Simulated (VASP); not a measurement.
# Ba2CaTeO6 (P1) in VASP: single point with r2SCAN

Aim: the single point of Ba2CaTeO6 with r2SCAN.

Everything below comes from runs of VASP 6.6.1. Logs are shortened: lines on timing, memory, paths and dates and some standing lists are left out, and cuts for length are marked.

## 1. The cell of the first run

The typed cell holds 10 atoms: a = 5.897 Å, b = 5.916 Å, c = 5.981 Å, α = 59.30°, β = 59.14°, γ = 59.51°.

## 2. Single point, r2SCAN

Contents of POSCAR:

```
Ba2CaTeO6
1.0
    0.0608486200      4.1930070800      4.1463717600
    4.2046971100      0.0458893400      4.1613310400
    4.2273539900      4.2306232400      0.0232324600
Ba Ca Te O
2 1 1 6
Direct
    0.2224720000      0.2383100000      0.2292240000
    0.7918420000      0.7663160000      0.7041760000
    0.9934200000      0.9593600000      0.0387590000
    0.5124540000      0.5199960000      0.4719500000
    0.6750020000      0.2802760000      0.2972240000
    0.2767200000      0.6925970000      0.2936220000
    0.2840350000      0.7420010000      0.7362090000
    0.7304760000      0.2653010000      0.6955150000
    0.2480110000      0.2289410000      0.7392220000
    0.7061070000      0.7364000000      0.2955990000
```

Contents of INCAR.step1:

```
PREC = Accurate
ENCUT = 520
ISMEAR = -1
SIGMA = 0.1
LREAL = False
LASPH = True
NELM = 100
NBANDS = 47
GGA = PE
ALGO = Normal
EDIFF = 1E-4
LWAVE = True
LCHARG = False
```

Contents of INCAR.step2:

```
PREC = Accurate
ENCUT = 520
EDIFF = 1E-6
ISMEAR = -1
SIGMA = 0.1
LREAL = False
LASPH = True
NELM = 100
ALGO = Normal
ISIF = 2
LWAVE = False
LCHARG = False
METAGGA = R2SCAN
LMIXTAU = True
NBANDS = 47
ISTART = 1
```

Contents of KPOINTS:

```
Automatic mesh
0
Gamma
  4 4 4
  0 0.5 0
```

Potentials or basis: VASP PAW PBE potentials, release 64 (Ba_sv, Ca_sv, Te, O).

On the command line:

```sh
$ cat potpaw_PBE.64/Ba_sv/POTCAR potpaw_PBE.64/Ca_sv/POTCAR potpaw_PBE.64/Te/POTCAR potpaw_PBE.64/O/POTCAR > POTCAR
$ cp INCAR.step1 INCAR
$ mpirun -np 1 vasp_std > vasp.out
$ cp INCAR.step2 INCAR
$ mpirun -np 1 vasp_std > vasp.out
```

OUTCAR:

```text
PREC = Accurate
   ENCUT = 520
   EDIFF = 1E-6
   ISMEAR = -1
   LREAL = False
   LASPH = True
   NELM = 100
   ISIF = 2
   METAGGA = R2SCAN
   ISTART = 1

 ion  position               nearest neighbor table
   1  0.222  0.238  0.229-   8 2.81   9 2.88  10 2.91   6 2.91   5 2.93   7 2.96   7 2.98  10 2.99
                             5 3.04   8 3.06   6 3.09   9 3.10   4 3.40   3 3.41   4 3.46   3 3.48
   2  0.792  0.766  0.704-   6 2.65   8 2.76   5 2.77  10 2.84   7 2.93   9 2.93   9 2.97   7 2.97
                             8 3.19   5 3.23  10 3.23   3 3.23   6 3.26   4 3.44   3 3.59   4 3.62
   3  0.993  0.959  0.039-  10 2.12   9 2.18   7 2.20   6 2.26   5 2.43   8 2.55   2 3.23   1 3.41
                             1 3.48   2 3.59   1 3.70   2 3.83   2 3.89   1 3.92
   4  0.512  0.520  0.472-  10 1.71   6 1.76   5 1.77   8 1.86   7 2.04   9 2.30   1 3.40   2 3.44
                             1 3.46   2 3.62   1 3.67   2 3.69   2 3.71   1 3.96
   5  0.675  0.280  0.297-   4 1.77   3 2.43   2 2.77   1 2.93   1 3.04   2 3.23
   6  0.277  0.693  0.294-   4 1.76   3 2.26   2 2.65   1 2.91   1 3.09   2 3.26
   7  0.284  0.742  0.736-   4 2.04   3 2.20   2 2.93   1 2.96   2 2.97   1 2.98
   8  0.730  0.265  0.696-   4 1.86   3 2.55   2 2.76   1 2.81   1 3.06   2 3.19
   9  0.248  0.229  0.739-   3 2.18   4 2.30   1 2.88   2 2.93   2 2.97   1 3.10
  10  0.706  0.736  0.296-   4 1.71   3 2.12   2 2.84   1 2.91   1 2.99   2 3.23

  LATTYP: Found a triclinic cell.
 ALAT       =    10.2557812500
 B/A-ratio  =     0.5768388141
 C/A-ratio  =     1.3964940141
 COS(alpha) =     0.0005222350
 COS(beta)  =     0.4669049452
 COS(gamma) =     0.8686132831

  Lattice vectors:

 A1 = (  -4.2655457300,  -4.2388964200,  -8.3077028000)
 A2 = (  -4.2046971100,  -0.0458893400,  -4.1613310400)
 A3 = (   8.2495052400,  -8.3025086600,  -8.2545517800)

Analysis of symmetry for initial positions (statically):
=====================================================================
 Subroutine PRICEL returns:
 Original cell was already a primitive cell.

 Routine SETGRP: Setting up the symmetry group for a
 triclinic supercell.

 Subroutine GETGRP returns: Found  1 space group operations
 (whereof  1 operations were pure point group operations)
 out of a pool of  2 trial point group operations.

The static configuration has the point symmetry C_1 .

Analysis of symmetry for dynamics (positions and initial velocities):
=====================================================================
 Subroutine PRICEL returns:
 Original cell was already a primitive cell.

 Routine SETGRP: Setting up the symmetry group for a
 triclinic supercell.

 Subroutine GETGRP returns: Found  1 space group operations
 (whereof  1 operations were pure point group operations)
 out of a pool of  2 trial point group operations.

The dynamic configuration has the point symmetry C_1 .

 Subroutine INISYM returns: Found  1 space group operations
 (whereof  1 operations are pure point group operations),
 and found     1 'primitive' translations

----------------------------------------------------------------------------------------

                                     Primitive cell

  volume of cell :     145.2335

  direct lattice vectors                    reciprocal lattice vectors
     0.060848620  4.193007080  4.146371760    -0.121211407  0.120452465  0.121146278
     4.204697110  0.045889340  4.161331040     0.120112247 -0.120679917  0.120274570
     4.227353990  4.230623240  0.023232460     0.118830817  0.118299327 -0.121373730

  length of vectors
     5.897237463  5.915932694  5.980738625     0.209469383  0.208462386  0.206995353

  position of ions in fractional coordinates (direct lattice)
     0.222472000  0.238310000  0.229224000
     0.791842000  0.766316000  0.704176000
     0.993420000  0.959360000  0.038759000
     0.512454000  0.519996000  0.471950000
     0.675002000  0.280276000  0.297224000
     0.276720000  0.692597000  0.293622000
     0.284035000  0.742001000  0.736209000
     0.730476000  0.265301000  0.695515000
     0.248011000  0.228941000  0.739222000
     0.706107000  0.736400000  0.295599000

  ion indices of the primitive-cell ions
   primitive index   ion index
                 1           1
                 2           2
                 3           3
                 4           4
                 5           5
                 6           6
                 7           7
                 8           8
                 9           9
                10          10

----------------------------------------------------------------------------------------

 KPOINTS: Automatic mesh

Automatic generation of k-mesh.
 Grid dimensions read from file:
 generate k-points for:    4    4    4

 Generating k-lattice:

  Cartesian coordinates                     Fractional coordinates (reciprocal lattice)
    -0.030302852  0.030113116  0.030286570     0.250000000  0.000000000  0.000000000
     0.030028062 -0.030169979  0.030068643     0.000000000  0.250000000  0.000000000
     0.029707704  0.029574832 -0.030343433    -0.000000000 -0.000000000  0.250000000

  Length of vectors
     0.052367346  0.052115597  0.051748838

  Shift w.r.t. Gamma in fractional coordinates (k-lattice)
     0.000000000  0.500000000  0.000000000

 Subroutine IBZKPT returns following result:
 ===========================================

 Found     32 irreducible k-points:

 Following reciprocal coordinates:
            Coordinates               Weight
 -0.000000  0.125000  0.000000      2.000000
  0.250000  0.125000 -0.000000      2.000000
  0.500000  0.125000 -0.000000      2.000000
 -0.250000  0.125000  0.000000      2.000000
  0.000000  0.375000  0.000000      2.000000
  0.250000  0.375000  0.000000      2.000000
[... 16 lines left out ...]
  0.500000 -0.125000  0.250000      2.000000
 -0.250000 -0.125000  0.250000      2.000000
 [... further k-points ...]
   k-points           NKPTS =     32   k-points in BZ     NKDIM =     32   number of bands    NBANDS=     47
   number of dos      NEDOS =    301   number of ions     NIONS =     10
   total plane-waves  NPLWV = 110592
   dimension x,y,z NGX =    48 NGY =   48 NGZ =   48
   dimension x,y,z NGXF=    96 NGYF=   96 NGZF=   96
   ions per type =               2   1   1   6
   NGX,Y,Z   is equivalent  to a cutoff of  13.53, 13.49, 13.34 a.u.
   NGXF,Y,Z  is equivalent  to a cutoff of  27.06, 26.98, 26.69 a.u.
 SYSTEM =  unknown system
   PREC   = accura    normal or accurate (medium, high low for compatibility)
   ISTART =      1    job   : 0-new  1-cont  2-samecut
   ICHARG =      0    charge: 1-file 2-atom 10-const
   ISPIN  =      1    spin polarized calculation?
   LNONCOLLINEAR =      F non collinear calculations
   LSORBIT =      F    spin-orbit coupling
   LASPH  =      T    aspherical Exc in radial PAW
   ENCUT  =  520.0 eV  38.22 Ry    6.18 a.u.  10.96 11.00 11.12*2*pi/ulx,y,z
   NELM   =    100;   NELMIN=  2; NELMDL=  0     # of ELM steps
   EDIFF  = 0.1E-05   stopping-criterion for ELM
   LREAL  =      F    real-space projection
   EDIFFG = 0.1E-04   stopping-criterion for IOM
   NSW    =      0    number of steps for IOM
   IBRION =     -1    ionic relax: 0-MD 1-quasi-New 2-CG
   NFREE  =      0    steps in history (QN), initial steepest desc. (CG)
   ISIF   =      2    stress and relaxation
   ISYM   =      2    0-nonsym 1-usesym 2-fastsym
   POTIM  = 0.5000    time-step for ionic-motion
   TEBEG  =    0.0;   TEEND  =   0.0 temperature during run
   PSTRESS=    0.0 pullay stress
   NELECT =      72.0000    total number of electrons
   NUPDOWN=      -1.0000    fix difference up-down
   EMIN   =  10.00;   EMAX   =-10.00  energy-range for DOS
   EFERMI =   0.00;   METHOD = LEGACY
   ISMEAR =    -1;   SIGMA  =   0.10  broadening in eV -4-tet -1-fermi 0-gaus
   EFERMI_NEDOS =   21; number of points for ismear=-14 and -15
   IALGO  =     38    algorithm
   IMIX   =      4    mixing-type and parameters
     AMIX     =   0.40;   BMIX     =  1.00
     AMIX_MAG =   1.60;   BMIX_MAG =  1.00
  volume/ion in A,a.u.               =      14.52        98.01
  Fermi-wavevector in a.u.,A,eV,Ry     =   1.295677  2.448474 22.841171  1.678779
  Thomas-Fermi vector in A             =   2.427182
   LORBIT       =      0    0 simple, 1 ext, 2 COOP (PROOUT), +10 PAW based schemes
   METAGGA = R2SCAN    functional components
   LHFCALC =     F    Hartree Fock is set to
   AEXX    =    0.0000 exact exchange contribution
   IVDW    =     0    specifies the selected vdW correction
   LEPSILON=     F    determine dielectric tensor
   LRPA    =     F    only Hartree local field effects (RPA)
 non-spin polarized calculation
  energy-cutoff  :      520.00
  volume of cell :      145.23
 maximum number of plane-waves:      3927
 NGX is ok and might be reduce to    48
   NGX = 21   NGY = 21   NGZ = 23

 number of electron      72.0000001 magnetization

 Free energy of the ion-electron system (eV)
  ---------------------------------------------------
  ext. energy  EPLUGINS =         0.00000000
  ---------------------------------------------------
  free energy    TOTEN  =      -143.49544732 eV

  energy without entropy =     -143.49544731  energy(sigma->0) =     -143.49544731

 E-fermi :   5.9111     XC(G=0): -11.1486

 val. band max:        4.0219854313   @ k =  -0.0000   0.1250   0.0000
 cond. band min:       7.6422728059   @ k =  -0.0000   0.1250   0.0000
 fundamental gap:      3.6202873746
 Fermi energy:         5.9111423930

 k-point     1 :      -0.0000    0.1250    0.0000
  band No.  band energies     occupation
      1     -35.7777      2.00000
      2     -23.0727      2.00000
      3     -22.8172      2.00000
      4     -18.4011      2.00000
      5     -16.9090      2.00000
      6     -16.4631      2.00000
[... 39 lines left out ...]
     46      11.3414      0.00000
     47      12.4970      0.00000
[... 1148 lines left out ...]
     46      11.6155      0.00000
     47      12.0317      0.00000

 [... further k-points ...]

------------------------ aborting loop because EDIFF is reached ----------------------------------------

  FORCE on cell =-STRESS in cart. coord.  units (eV):
  Direction    XX          YY          ZZ          XY          YZ          ZX
  --------------------------------------------------------------------------------------
  -------------------------------------------------------------------------------------
  Total       10.5737872     14.5581798     18.2516925     -2.3438087      0.4932645     -1.4686775
  in kB      116.6472016    160.6019591    201.3478065    -25.8562731      5.4415628    -16.2020585
  external PRESSURE =     159.5323224 kB  Pullay stress =       0.0000000 kB

 VOLUME and BASIS-vectors are now :
 -----------------------------------------------------------------------------
  energy-cutoff  :      520.00
  volume of cell :      145.23
      direct lattice vectors                 reciprocal lattice vectors
     0.060848620  4.193007080  4.146371760    -0.121211407  0.120452465  0.121146278
     4.204697110  0.045889340  4.161331040     0.120112247 -0.120679917  0.120274570
     4.227353990  4.230623240  0.023232460     0.118830817  0.118299327 -0.121373730

 POSITION                                       TOTAL-FORCE (eV/Angst)
 -----------------------------------------------------------------------------------
      1.98457      1.91352      1.91946         0.329003      0.958361      1.154038
      6.24711      6.33447      6.48853         0.873415     -0.080216     -1.985586
      4.25811      4.37342      8.11220        -0.078557     -1.540157      2.562792
      4.21271      4.16923      4.29966         4.298275      4.787355    -10.308233
      2.47602      4.10059      3.97204        -6.173538      0.299834      1.038701
      4.17024      2.43428      4.03633         1.226664     -5.799003      0.454338
      6.24939      4.33963      4.28253        -1.928493     -0.710844     -1.191075
      4.10015      6.01753      4.14899         0.322769      2.253466     -0.106704
      4.10267      4.17779      1.99822         1.678741      0.393879      1.894727
      4.38891      4.24507      5.99905        -0.548278     -0.562675      6.487002
 -----------------------------------------------------------------------------------
    total drift:                               -0.000688      0.001092      0.001501

  FREE ENERGIE OF THE ION-ELECTRON SYSTEM (eV)
  ---------------------------------------------------
  free  energy   TOTEN  =      -143.4954473165 eV

  energy  without entropy=     -143.4954473078  energy(sigma->0) =     -143.49544731
```

It took 24 min on 1 thread of Intel Xeon Platinum 8259CL at 2.50GHz (Skylake/Cascade Lake), shared host; peak memory 0.48 GiB.

What came out:

```yaml
Free_energy: -143.4954 eV
Pressure: 16.0 GPa
Largest_force: 12.151 eV/Å
Band_gap_on_the_k_mesh: 3.62 eV
```

Forces in eV/Å, atoms in the order of the input:
```
Ba    0.329   0.958   1.154
Ba    0.873  -0.080  -1.986
Ca   -0.079  -1.540   2.563
Te    4.298   4.787 -10.308
O    -6.174   0.300   1.039
O     1.227  -5.799   0.454
O    -1.928  -0.711  -1.191
O     0.323   2.253  -0.107
O     1.679   0.394   1.895
O    -0.548  -0.563   6.487
```

Caveat: the stress differs along the axes, from 12 to 20 GPa; the PAW data sets were made with another functional, which shifts forces and pressure a little; spin-orbit coupling is left out, which moves the levels of the heavy elements; a shifted mesh leaves out Γ, where band edges can lie. A k mesh can miss the band edges.
